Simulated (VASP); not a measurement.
Calculation: rev-vdW-DF2, VASP's PBE PAW potentials (set 64) (plane waves; VASP 6.6.1).

VASP input:

### KPOINTS
```
k-points along high-symmetry lines
10
Line-mode
Reciprocal
  0.000000   0.000000   0.000000 ! GAMMA
  0.000000   0.500000   0.000000 ! X

  0.000000   0.500000   0.000000 ! X
  0.500000   0.500000   0.000000 ! M

  0.500000   0.500000   0.000000 ! M
  0.000000   0.000000   0.000000 ! GAMMA

  0.000000   0.000000   0.000000 ! GAMMA
  0.000000   0.000000   0.500000 ! Z

  0.000000   0.000000   0.500000 ! Z
  0.000000   0.500000   0.500000 ! R

  0.000000   0.500000   0.500000 ! R
  0.500000   0.500000   0.500000 ! A

  0.500000   0.500000   0.500000 ! A
  0.000000   0.000000   0.500000 ! Z

  0.000000   0.500000   0.000000 ! X
  0.000000   0.500000   0.500000 ! R

  0.500000   0.500000   0.000000 ! M
  0.500000   0.500000   0.500000 ! A
```

### INCAR
```
ZAB_VDW  =  -1.8867
ICHARG  =  11   # fixed density
PREC  =  Accurate
ISMEAR  =  0   # Gaussian
LCHARG  =  .FALSE.
LWAVE  =  .FALSE.
LUSE_VDW  =  .TRUE.
EDIFF  =  1E-7   # SCF stop (eV)
ENCUT  =  520   # plane-wave cut-off (eV)
PARAM1  =  0.1234568
LASPH  =  .TRUE.
LREAL  =  .FALSE.
ALGO  =  Normal
PARAM2  =  0.7114
LMAXMIX  =  6   # l cut-off of mixed one-centre charges
LORBIT  =  11
SYSTEM  =  CuAu
NELM  =  100   # most electronic steps
AGGAC  =  0.0
SIGMA  =  0.05
GGA  =  MK
```

**POSCAR**
```
CuAu
2.8664960
  1.0000000852   0.0000000000   0.0000000000
  0.0000000000   1.0000000852   0.0000000000
  0.0000000000   0.0000000000   1.2457560823
Cu Au
1 1
Cart
  0.0000000000   0.0000000000   0.0000000000
  0.5000000426   0.5000000426   0.6228780412
```

POTCAR, in this order: Cu Au (PBE.64 set). Program: vasp_std. Read from the step before: CHGCAR.

The resulting files:

**OSZICAR**
```
       N       E                     dE             d eps       ncg     rms          rms(c)
DAV:   1     0.138792743774E+03    0.13879E+03   -0.11580E+04  2803   0.213E+03
DAV:   2     0.341300448832E+01   -0.13538E+03   -0.12748E+03  2763   0.335E+02
DAV:   3    -0.139997252887E+01   -0.48130E+01   -0.46948E+01  3379   0.732E+01
DAV:   4    -0.145818686434E+01   -0.58214E-01   -0.58167E-01  3276   0.678E+00
DAV:   5    -0.146002687716E+01   -0.18400E-02   -0.18400E-02  3977   0.131E+00
DAV:   6    -0.146005872359E+01   -0.31846E-04   -0.31846E-04  3438   0.113E-01
DAV:   7    -0.146005934796E+01   -0.62438E-06   -0.62494E-06  4028   0.148E-02
DAV:   8    -0.146005935033E+01   -0.23620E-08   -0.14924E-08  2619   0.976E-04
   1 F= -.14600594E+01 E0= -.14585126E+01  d E =-.309352E-02
```

File OUTCAR:
```
 val. band max:        8.0291920475   @ k =   0.0000   0.5000   0.1667

 cond. band min:       8.0334978943   @ k =   0.0000   0.5000   0.1111



 k-point     1 :       0.0000    0.0000    0.0000
  band No.  band energies     occupation
      1      -1.1922      2.00000
      2       2.0509      2.00000
      3       2.1763      2.00000
      4       4.3874      2.00000
      5       4.3874      2.00000
      6       5.2993      2.00000
      7       5.7616      2.00000
      8       6.3922      2.00000
      9       6.7726      2.00000
     10       6.9863      2.00000
     11       6.9863      2.00000
     12      11.3580      0.00000
     13      17.3244      0.00000
     14      17.8237      0.00000
     15      17.8237      0.00000

 k-point     2 :       0.0000    0.0556    0.0000
  band No.  band energies     occupation
      1      -1.1231      2.00000
      2       2.0862      2.00000
      3       2.2119      2.00000
      4       4.3534      2.00000
      5       4.4039      2.00000
      6       5.2735      2.00000
      7       5.7716      2.00000
      8       6.3858      2.00000
      9       6.7395      2.00000
     10       6.8914      2.00000
     11       6.9705      2.00000
     12      11.5439      0.00000
     13      16.8872      0.00000
     14      17.8041      0.00000
     15      17.9451      0.00000

 k-point     3 :       0.0000    0.1111    0.0000
  band No.  band energies     occupation
      1      -0.9194      2.00000
      2       2.1727      2.00000
      3       2.3338      2.00000
      4       4.2538      2.00000
      5       4.4528      2.00000
      6       5.1979      2.00000
      7       5.7968      2.00000
      8       6.3714      2.00000
      9       6.6492      2.00000
     10       6.6568      2.00000
     11       6.9238      2.00000
     12      12.0509      0.00000
     13      15.8092      0.00000
     14      17.7930      0.00000
     15      18.2994      0.00000

...
```

The density is held fixed in this step, so its total energy and stress have no physical meaning. Unless said otherwise, spin-orbit coupling is left out, though it shifts the bands of the heavy elements here.

The compound is CuAu in the L1_0 structure. It was relaxed first. It is a metal: the "val. band max" and "cond. band min" in OUTCAR are only the levels on either side of this run's Fermi level among the sampled k-points, and the small difference between them isn't a band gap. That Fermi level and the occupations come from filling the bands on the path alone; the true Fermi level is that of the self-consistent run on a full mesh.
